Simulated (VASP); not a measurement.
# A VASP study of MgW (LDA): structure first, properties next

Aim: relax MgW, then compute properties on the relaxed cell. The steps: full relaxation (LDA), second relaxation, density, ELF and potential (LDA), band structure (LDA), total and projected DOS (LDA), core levels (LDA), electric field gradients (LDA) and band structure (LDA + SOC). The cell is invented: it takes the structure of a Materials Project entry for MgZr (space group 187 there), with some of its atoms replaced by other elements, volume scaled by an estimate. It may not be a known or stable phase. Left out of this account: at least 1 further run (elastic: elastic constants of a metal on too coarse a mesh).

Method: LDA; plane waves and PAW (W, Mg), in the first sound run; inputs show where later runs differ, in VASP 6.6.1.

## (1) Set-up

Before any relaxation, the start is as follows. Symmetry: P-6m2, No. 187, hexagonal system. Conventional cell: a = 2.921 Å, b = 2.921 Å, c = 5.284 Å, α = 90.00°, β = 90.00°, γ = 120.00°. Nearest to W lie 6 W at 2.92 Å and 6 Mg at 3.13 Å. Nearest to Mg lie 6 Mg at 2.92 Å and 6 W at 3.13 Å. It derives from MgZr. It takes the structure of a Materials Project entry for MgZr (space group 187 there), with some of its atoms replaced by other elements, volume scaled by an estimate. Farther neighbours are not listed.

## (2) Full relaxation (LDA)

Properties are meant for the cell that this level of theory prefers, so cell and atoms are relaxed first (ISIF = 3) until forces and stress are small; EDIFFG sets the threshold. LDA, the lowest rung, knows the local density alone.

INCAR

```
SYSTEM = MgW
PREC = Accurate
ENCUT = 400
EDIFF = 1E-06
NELM = 100
ISMEAR = -1
SIGMA = 0.05
LREAL = .FALSE.
ALGO = Normal
GGA = CA
LORBIT = 11
LWAVE = .FALSE.
LCHARG = .FALSE.
IBRION = 2
NSW = 60
ISIF = 3
EDIFFG = -0.01
```

POSCAR

```
MgW
1.0
    2.9210970000      0.0000000000      0.0000000000
   -1.4605480000      2.5297440000      0.0000000000
    0.0000000000      0.0000000000      5.2839620000
W Mg
1 1
Direct
    0.6666666700      0.3333333300      0.5000000000
    0.0000000000      0.0000000000      0.0000000000
```

KPOINTS

```
Automatic mesh
0
Gamma
10 10 5
0 0 0
```

The projector-augmented-wave data sets are W and Mg (LDA family, release 64).

Started as:

```bash
$ mpirun -np 1 vasp_std
```

Output:

```text
[banner, memory and clock lines left out]
running    1 mpi-ranks, on    1 nodes
 distrk:  each k-point on    1 cores,    1 groups
 distr:  one band on    1 cores,    1 groups

 POSCAR found type information on POSCAR W Mg
 POSCAR found :  2 types and       2 ions
 LDA part: xc-table for (Slater(with rela. corr.)+CA(PZ))
 , standard interpolation
 POSCAR, INCAR and KPOINTS ok, starting setup
 FFT: planning ... GRIDC
 FFT: planning ... GRID_SOFT
 FFT: planning ... GRID
 WAVECAR not read
 entering main loop
       N       E                     dE             d eps       ncg     rms          rms(c)
DAV:   1     0.267610681030E+01    0.26761E+01   -0.29481E+03   696   0.637E+02
DAV:   2    -0.151322109029E+02   -0.17808E+02   -0.17142E+02  1064   0.967E+01
DAV:   3    -0.154376733209E+02   -0.30546E+00   -0.30450E+00   720   0.148E+01
DAV:   4    -0.154392123671E+02   -0.15390E-02   -0.15387E-02  1040   0.975E-01
DAV:   5    -0.154392132715E+02   -0.90431E-06   -0.90425E-06   696   0.213E-02    0.130E+01
DAV:   6    -0.147203196460E+02    0.71889E+00   -0.19337E+00   872   0.773E+00    0.496E+00
DAV:   7    -0.145364560800E+02    0.18386E+00   -0.50385E-01   776   0.354E+00    0.166E+00
DAV:   8    -0.145128889121E+02    0.23567E-01   -0.78935E-02   888   0.192E+00    0.303E-01
DAV:   9    -0.145115848174E+02    0.13041E-02   -0.56949E-03   768   0.338E-01    0.783E-02
DAV:  10    -0.145114066819E+02    0.17814E-03   -0.80640E-04   856   0.149E-01    0.266E-02
DAV:  11    -0.145113904835E+02    0.16198E-04   -0.62194E-05   776   0.510E-02    0.586E-03
DAV:  12    -0.145113888305E+02    0.16530E-05   -0.15881E-05   880   0.186E-02    0.215E-03
DAV:  13    -0.145113887056E+02    0.12490E-06   -0.18845E-06   400   0.642E-03
   1 F= -.14511389E+02 E0= -.14503110E+02  d E =-.145114E+02
 curvature:   0.00 expect dE= 0.000E+00 dE for cont linesearch  0.000E+00
 trial: gam= 0.00000 g(F)=  0.627E-46 g(S)=  0.163E+01 ort = 0.000E+00 (trialstep = 0.100E+01)
 search vector abs. value=  0.163E+01
 bond charge predicted
       N       E                     dE             d eps       ncg     rms          rms(c)
DAV:   1    -0.168790414583E+02   -0.23677E+01   -0.74283E+01   736   0.773E+01    0.193E+01
DAV:   2    -0.145322952070E+02    0.23467E+01   -0.15933E+01   744   0.215E+01    0.489E+00
DAV:   3    -0.143776421152E+02    0.15465E+00   -0.63684E-01   680   0.531E+00    0.253E+00
DAV:   4    -0.143396641177E+02    0.37978E-01   -0.10364E-01   840   0.245E+00    0.469E-01
DAV:   5    -0.143404288148E+02   -0.76470E-03   -0.45562E-03   808   0.452E-01    0.326E-01
DAV:   6    -0.143412598771E+02   -0.83106E-03   -0.32381E-03   768   0.385E-01    0.333E-02
DAV:   7    -0.143412614893E+02   -0.16122E-05   -0.96916E-05   944   0.745E-02    0.194E-02
DAV:   8    -0.143412625853E+02   -0.10961E-05   -0.11921E-05   928   0.246E-02    0.752E-03
DAV:   9    -0.143412624816E+02    0.10371E-06   -0.78712E-07   384   0.743E-03
   2 F= -.14341262E+02 E0= -.14334864E+02  d E =0.170126E+00
[... from here on, the cycles between the ionic steps are left out ...]
   3 F= -.14961424E+02 E0= -.14952925E+02  d E =-.450035E+00
   4 F= -.14962057E+02 E0= -.14953579E+02  d E =-.450669E+00
   5 F= -.14991252E+02 E0= -.14982622E+02  d E =-.291950E-01
   6 F= -.14995940E+02 E0= -.14987370E+02  d E =-.338826E-01
   7 F= -.14995931E+02 E0= -.14987366E+02  d E =-.338736E-01
   8 F= -.14995905E+02 E0= -.14987355E+02  d E =0.259056E-04
   9 F= -.14996001E+02 E0= -.14987443E+02  d E =-.702649E-04
 curvature:  -0.21 expect dE=-0.741E-05 dE for cont linesearch -0.953E-09
 trial: gam=-0.03745 g(F)=  0.106E-45 g(S)=  0.355E-04 ort = 0.132E-05 (trialstep = 0.758E+00)
 search vector abs. value=  0.360E-04
 bond charge predicted
       N       E                     dE             d eps       ncg     rms          rms(c)
DAV:   1    -0.149960452928E+02   -0.43990E-04   -0.11244E-03   728   0.255E-01    0.195E-02
DAV:   2    -0.149960162034E+02    0.29089E-04   -0.19534E-04   808   0.711E-02    0.153E-02
DAV:   3    -0.149960137976E+02    0.24058E-05   -0.71339E-06   744   0.167E-02    0.593E-03
DAV:   4    -0.149960131590E+02    0.63854E-06   -0.16942E-06   416   0.850E-03
  10 F= -.14996013E+02 E0= -.14987450E+02  d E =-.118190E-04
 trial-energy change:   -0.000012  1 .order   -0.000012   -0.000027    0.000003
 step:   0.6769(harm=  0.6769)  dis= 0.00000  next Energy=   -14.996013 (dE=-0.120E-04)
 reached required accuracy - stopping structural energy minimisation
```

Run time: 1.7 min. Hardware: 1 MPI rank of AMD EPYC 7R43, shared host; peak memory 0.1 GiB.

Lines that name or quote the potential files are left out of all logs, and their timing lines are given in words.

From OUTCAR (step 2):

```text
ion  position               nearest neighbor table
   1  0.667  0.333  0.500-   2 3.13   2 3.13   2 3.13   2 3.13   2 3.13   2 3.13
   2  0.000  0.000  0.000-   1 3.13   1 3.13   1 3.13   1 3.13   1 3.13   1 3.13

  LATTYP: Found a hexagonal cell.
 ALAT       =     2.9210970000
 C/A-ratio  =     1.8088964523

 Subroutine GETGRP returns: Found 12 space group operations
 (whereof 12 operations were pure point group operations)

The static configuration has the point symmetry D_3h.

 Found     42 irreducible k-points:

   k-points           NKPTS =     42   k-points in BZ     NKDIM =     42   number of bands    NBANDS=      8

   dimension x,y,z NGX =    20 NGY =   20 NGZ =   36
   dimension x,y,z NGXF=    40 NGYF=   40 NGZF=   72

   ENCUT  =  400.0 eV  29.40 Ry    5.42 a.u.   4.76  4.76  8.62*2*pi/ulx,y,z

   NELECT =       8.0000    total number of electrons

 k-points in reciprocal lattice and weights: Automatic mesh
   0.00000000  0.00000000  0.00000000       0.002
   0.10000000 -0.00000000  0.00000000       0.012
   0.20000000 -0.00000000  0.00000000       0.012
   0.30000000  0.00000000  0.00000000       0.012
   0.40000000 -0.00000000  0.00000000       0.012
   0.50000000 -0.00000000  0.00000000       0.006
   0.10000000  0.10000000  0.00000000       0.012
   0.20000000  0.10000000  0.00000000       0.024
   0.30000000  0.10000000  0.00000000       0.024
[...]
0.40000000  0.20000000  0.40000000       0.024
   0.30000000  0.30000000  0.40000000       0.024

 average (electrostatic) potential at core
       1 -40.0576       2 -35.2893

 E-fermi :   5.4364

 k-point     1 :       0.0000    0.0000    0.0000
  band No.  band energies     occupation
      1      -2.9742      2.00000
      2       1.0597      2.00000
      3       4.4522      2.00000
      4       5.5082      0.38432
      5       5.5082      0.38429
      6       8.4493      0.00000
      7       8.4493      0.00000
      8       9.5615      0.00000

 k-point     2 :       0.1000   -0.0000    0.0000
  band No.  band energies     occupation
      1      -2.6454      2.00000
      2       1.4004      2.00000
      3       4.1960      2.00000
      4       5.1409      1.99459
      5       5.8818      0.00027
      6       8.3072      0.00000
      7       8.6213      0.00000
      8       9.6658      0.00000

 k-point     3 :       0.2000   -0.0000    0.0000
  band No.  band energies     occupation
      1      -1.7395      2.00000
      2       2.2177      2.00000
      3       3.5951      2.00000
      4       4.5466      2.00000
      5       6.9566      0.00000
      6       7.9558      0.00000
      7       9.0529      0.00000
      8       9.9012      0.00000

  Total       -0.0027462     -0.0027462      0.0030500     -0.0000000     -0.0000000      0.0000000
  in kB       -0.1352033     -0.1352033      0.1501620     -0.0000000     -0.0000000      0.0000000
  external PRESSURE =      -0.0400815 kB  Pullay stress =       0.0000000 kB

  energy-cutoff  :      400.00
  volume of cell :       32.54
      direct lattice vectors                 reciprocal lattice vectors
     2.800030956 -0.000000025  0.000000000     0.357138911  0.206194193 -0.000000000
    -1.400015021  2.424897770  0.000000000     0.000000004  0.412388521 -0.000000000
     0.000000000  0.000000000  4.792860525    -0.000000000 -0.000000000  0.208643668

 POSITION                                       TOTAL-FORCE (eV/Angst)
 -----------------------------------------------------------------------------------
      1.40002      0.80830      2.39643         0.000000      0.000000     -0.000000
      0.00000      0.00000      0.00000        -0.000000     -0.000000      0.000000
 -----------------------------------------------------------------------------------
    total drift:                               -0.000000     -0.000000     -0.000000

  FREE ENERGIE OF THE ION-ELECTRON SYSTEM (eV)
  ---------------------------------------------------
  free  energy   TOTEN  =       -14.9960131590 eV

  energy  without entropy=      -14.9788860256  energy(sigma->0) =      -14.98744959

 reached required accuracy - stopping structural energy minimisation

 total charge
# of ion       s       p       d       tot
------------------------------------------
    1        0.681   0.574   4.096   5.351
    2        0.233   0.211   0.036   0.480
--------------------------------------------------
tot          0.914   0.785   4.132   5.831

[... 3 further parts left out ...]
```

CONTCAR:

```
MgW
   1.00000000000000
     2.8000309560250600   -0.0000000251929579    0.0000000000000000
    -1.4000150205529713    2.4248977698697285    0.0000000000000000
     0.0000000000000000    0.0000000000000000    4.7928605252075975
  W               Mg
     1     1
Direct
     0.6666666699999979    0.3333333300000021    0.5000000000000000
     0.0000000000000000    0.0000000000000000    0.0000000000000000
```

The k-mesh is coarse for a metal. After so large a change of volume the plane waves of the start cell no longer fit, so the final stress carries a basis-set error. The data set W keeps the semicore shell frozen, which is cheaper and a little less accurate. The run keeps the 12 symmetry operations of its start, so it cannot find a distortion of lower symmetry.

Step by step:

```csv
step,energy less that of the first step (eV),largest force (eV/Å),pressure (GPa),volume (Å³)
1,0.0000,0.0000,-19.34,39.05
2,0.1701,0.0000,43.46,27.18
3,-0.4500,0.0000,-0.34,32.91
4,-0.4507,0.0000,0.44,32.74
5,-0.4799,0.0000,0.48,32.37
6,-0.4846,0.0000,0.34,32.47
7,-0.4845,0.0000,0.34,32.48
8,-0.4845,0.0000,-0.39,32.63
9,-0.4846,0.0000,0.00,32.55
10,-0.4846,0.0000,0.00,32.54
```

```csv
"conventional cell, symmetrised",before,after,change
a (Å),2.921,2.800,-4.1 %
b (Å),2.921,2.800,-4.1 %
c (Å),5.284,4.793,-9.3 %
volume (Å³/atom),19.52,16.27,-16.7 %
```

The relaxed structure:

```cif
data_structure
_symmetry_space_group_name_H-M 'P 1'
_symmetry_Int_Tables_number 1
_cell_length_a 2.8000
_cell_length_b 2.8000
_cell_length_c 4.7929
_cell_angle_alpha 90.000
_cell_angle_beta 90.000
_cell_angle_gamma 120.000
_cell_volume 32.54
loop_
_atom_site_label
_atom_site_type_symbol
_atom_site_fract_x
_atom_site_fract_y
_atom_site_fract_z
_atom_site_occupancy
W1 W 0.66667 0.33333 0.50000 1
Mg2 Mg 0.00000 0.00000 0.00000 1
```

Numbers from this step:

| Item | Value |
| --- | --- |
| electrons | 8 |
| bands | 8 |
| irreducible k-points | 42 |
| symmetry operations | 12 |
| free energy (TOTEN) | -15.00 eV |
| energy at zero smearing | -14.99 eV |
| Fermi energy | 5.436 eV |
| pressure | -0.004008 GPa |
| metallic, judged on the points sampled | yes |
| SCF cycles over all ionic steps | 67 |

It ends with forces that vanish by symmetry and a pressure of 0.00 GPa.

(Part 1 of 4 ends here.)

[Lines on the potential files, build, host, timing and source positions are cut from VASP's logs without a mark.]

[Logs are printed without paths, hosts, clocks, repeated set-up lines and the standing remarks that a program may print on its own settings, such as how far it seeks lower states.]

[Hosts, paths, dates, database ids (printed as entryN), source tags and the programs' standing remarks are cut or masked in the printed files.]

[A measured line is paired with the nearest computed mode of its activity, which favours agreement.]

[In band tables of VASP the shares of atoms and orbitals are scaled to a sum of 1 inside the atoms' spheres.]
